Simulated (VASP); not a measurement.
PtS2 (space group P-3m1): computed properties

Calculation: SCAN meta-GGA, VASP's PBE PAW potentials (set 64) (plane waves; VASP 6.6.1).

```
Quantity                                                                                                               Value
---------------------------------------------  -----------------------------------------------------------------------------
space group                                                                                                      P-3m1 (164)
cell                                           a = 3.5263 Å, b = 3.5263 Å, c = 5.4769 Å, α = 90.00°, β = 90.00°, γ = 120.00°
volume per atom                                                                                                19.66 Å³/atom
band gap (over mesh and band path)                                                                                   1.42 eV
smallest direct gap (over mesh and band path)                                                                        1.57 eV
density                                                                                                           7.30 g/cm³
```

```yaml
crystal:
  lattice:
    - [3.52627, 0.00000, 0.00000]
    - [-1.76313, 3.05384, 0.00000]
    - [0.00000, 0.00000, 5.47689]
  atoms:
    - { symbol: Pt, position: [0.00000, 0.00000, 0.00000] }
    - { symbol: S, position: [0.33333, 0.66667, 0.22285] }
    - { symbol: S, position: [0.66667, 0.33333, 0.77715] }
```

Unless said otherwise, spin-orbit coupling is left out, though it shifts the bands of the heavy elements here.

The structure comes from a measured PtS2 entry (P-3m1) of the Crystallography Open Database, whose conditions weren't checked. It was relaxed first, which changed the volume by +8 %. PtS2 is layered, and no dispersion correction was added to SCAN: the layers moved apart, with c growing from 5.04 to 5.48 Å. The gap depends strongly on this spacing, so the values here are for the swollen cell, not for the measured one. Symmetry was kept, so distortions that lower it aren't found.
